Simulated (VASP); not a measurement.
Level of theory: PBE GGA with D3 dispersion (zero damping), VASP's PBE PAW potentials (set 64) (plane waves; VASP).

A VASP calculation is set up with these files.

KPOINTS:
```
k-points along high-symmetry lines
15
Line-mode
Reciprocal
  0.000000   0.000000   0.000000 ! GAMMA
 -0.500000  -0.500000   0.000000 ! X

 -0.500000  -0.500000   0.000000 ! X
 -0.375000  -0.375000   0.250000 ! U

 -0.375000  -0.000000   0.375000 ! K
  0.000000   0.000000   0.000000 ! GAMMA

  0.000000   0.000000   0.000000 ! GAMMA
 -0.000000  -0.000000   0.500000 ! L

 -0.000000  -0.000000   0.500000 ! L
 -0.500000  -0.250000   0.250000 ! W

 -0.500000  -0.250000   0.250000 ! W
 -0.500000  -0.500000   0.000000 ! X
```

POSCAR:
```
HgS
1
    0.0000000000     2.9558074761     2.9558074761
    2.9558074761     0.0000000000     2.9558074761
    2.9558074761     2.9558074761     0.0000000000
Hg S
1 1
Direct
  0.0000000000   0.0000000000   0.0000000000
  0.2500000000   0.2500000000   0.2500000000
```

**INCAR**
```
ALGO = Normal
EDIFF = 1E-7
ENCUT = 520
GGA = PE
ICHARG = 11
ISMEAR = 0
IVDW = 11
LASPH = .TRUE.
LCHARG = .FALSE.
LMAXMIX = 6
LORBIT = 11
LREAL = .FALSE.
LWAVE = .FALSE.
NELM = 100
PREC = Accurate
SIGMA = 0.05
SYSTEM = HgS
```

POTCAR, in this order: Hg S (PBE.64 set). Program: vasp_std. Read from the step before: CHGCAR.

Output of the run:

**OSZICAR**
```
       N       E                     dE             d eps       ncg     rms          rms(c)
DAV:   1     0.115726787075E+03    0.11573E+03   -0.90053E+03  2372   0.125E+03
DAV:   2     0.968546689651E+00   -0.11476E+03   -0.10927E+03  2675   0.291E+02
DAV:   3    -0.373005668429E+01   -0.46986E+01   -0.46582E+01  2795   0.596E+01
DAV:   4    -0.376538197361E+01   -0.35325E-01   -0.35310E-01  2635   0.535E+00
DAV:   5    -0.376589692509E+01   -0.51495E-03   -0.51494E-03  2830   0.633E-01
DAV:   6    -0.376590792509E+01   -0.11000E-04   -0.11000E-04  2725   0.863E-02
DAV:   7    -0.376590821082E+01   -0.28574E-06   -0.28575E-06  2815   0.131E-02
DAV:   8    -0.376590821861E+01   -0.77878E-08   -0.79028E-08  2125   0.209E-03
   1 F= -.43475796E+01 E0= -.43459624E+01  d E =-.323438E-02
```

### OUTCAR
```
 val. band max:        1.8259536876   @ k =   0.0000   0.0000   0.0000

 cond. band min:       1.9753229218   @ k =   0.0000   0.0000   0.0357



 k-point     1 :       0.0000    0.0000    0.0000
  band No.  band energies     occupation
      1     -11.2300      2.00000
      2      -5.0873      2.00000
      3      -5.0873      2.00000
      4      -5.0873      2.00000
      5      -4.2362      2.00000
      6      -4.2362      2.00000
      7       1.3421      2.00000
      8       1.8260      1.49307
      9       1.8260      1.49307
     10       1.8260      1.49307
     11       7.8978      0.00000
     12       7.8978      0.00000
     13       7.8978      0.00000

 k-point     2 :      -0.0357   -0.0357    0.0000
  band No.  band energies     occupation
      1     -11.2219      2.00000
      2      -5.0881      2.00000
      3      -5.0816      2.00000
      4      -5.0816      2.00000
      5      -4.2388      2.00000
      6      -4.2344      2.00000
      7       1.1385      2.00000
      8       1.7931      1.88898
      9       1.7931      1.88898
     10       2.0380      0.00000
     11       7.8048      0.00000
     12       7.9359      0.00000
     13       7.9359      0.00000

 k-point     3 :      -0.0714   -0.0714    0.0000
  band No.  band energies     occupation
      1     -11.1981      2.00000
      2      -5.0900      2.00000
      3      -5.0646      2.00000
      4      -5.0646      2.00000
      5      -4.2465      2.00000
      6      -4.2290      2.00000
      7       0.8045      2.00000
      8       1.6976      1.99998
      9       1.6976      1.99998
     10       2.3955      0.00000
     11       7.5625      0.00000
     12       8.0478      0.00000
     13       8.0478      0.00000

 k-point     4 :      -0.1071   -0.1071    0.0000
  band No.  band energies     occupation
      1     -11.1594      2.00000
      2      -5.0917      2.00000
      3      -5.0368      2.00000
      4      -5.0368      2.00000
...
```

The density is held fixed in this step, so its total energy and stress have no physical meaning. Unless said otherwise, spin-orbit coupling is left out, though it shifts the bands of the heavy elements here.

The compound is HgS in the zinc blende structure, metacinnabar; cinnabar is the stable form. It was relaxed first.
